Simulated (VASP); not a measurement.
A cell of AgCl (rock salt) near equilibrium:

```xyz
2
Lattice="0.0000 2.7985 2.7985 2.7985 0.0000 2.7985 2.7985 2.7985 0.0000" Properties=species:S:1:pos:R:3 pbc="T T T"
Ag     0.0000     0.0000     0.0000
Cl     2.7985     2.7985     2.7985
```

All values below come from PBE GGA, VASP's PBE PAW potentials (set 64) (plane waves; VASP 6.6.1).

```csv
run,ΔE (meV/atom),σxx,σyy,σzz,"largest shear component, with its sign (GPa)",gap (eV)
as it is,0.0,0.21,0.21,0.21,0.00,0.92
after one change,0.2,-0.32,-0.32,-0.52,0.00,0.88
```
Stress is in GPa, positive when the cell is compressed; gaps are those on the k-mesh, and 0.00 means metallic.

### Question
Which change was made?
A. uniaxial strain of +4.0 % along z
B. uniaxial strain of +1.5 % along z
C. isotropic strain of +2.0 %
D. biaxial strain of -2.0 % in the yz plane

### Answer
B, uniaxial strain of +1.5 % along z

The compound is AgCl in the rock salt structure.
